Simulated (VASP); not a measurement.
Here is the system:

```xyz
2
Lattice="0.0000 3.0564 3.0564 3.0564 0.0000 3.0564 3.0564 3.0564 0.0000" Properties=species:S:1:pos:R:3 pbc="T T T"
W      0.0000     0.0000     0.0000
Al     3.0564     3.0564     3.0564
```

All values below come from PBEsol GGA, VASP's PBE PAW potentials (set 64) (plane waves; VASP 6.6.1). Run with 400 eV cut-off, 9×9×9 Γ-centred mesh, first-order Methfessel-Paxton smearing of 0.10 eV, potentials W_sv Al.

Energy and stress use the plane-wave basis of the starting cell.

**Question.** The ions, cell shape and volume are relaxed. Give the cell that the relaxation ends in.

**Answer.** 
```xyz
2
Lattice="0.0000 2.5439 2.5439 2.5439 0.0000 2.5439 2.5439 2.5439 0.0000" Properties=species:S:1:pos:R:3 pbc="T T T"
W      0.0000     2.5439     2.5439
Al     2.5439     2.5439     2.5439
```
Space group Fm-3m (225), at a tolerance of 0.03 Å.

**Question.** How do energy and volume change from the first to the last step?

**Answer.** The energy (σ→0) changes by -1621.2 meV/atom and the volume by -42.3 %, in 6 ionic steps.

The structure was generated: WAl was put into the rock salt type (Fm-3m), which need not be its known phase. This run relaxes it. Symmetry was kept, so distortions that lower it aren't found. The electron count is odd and the run is not spin-polarised, which forces a metal.
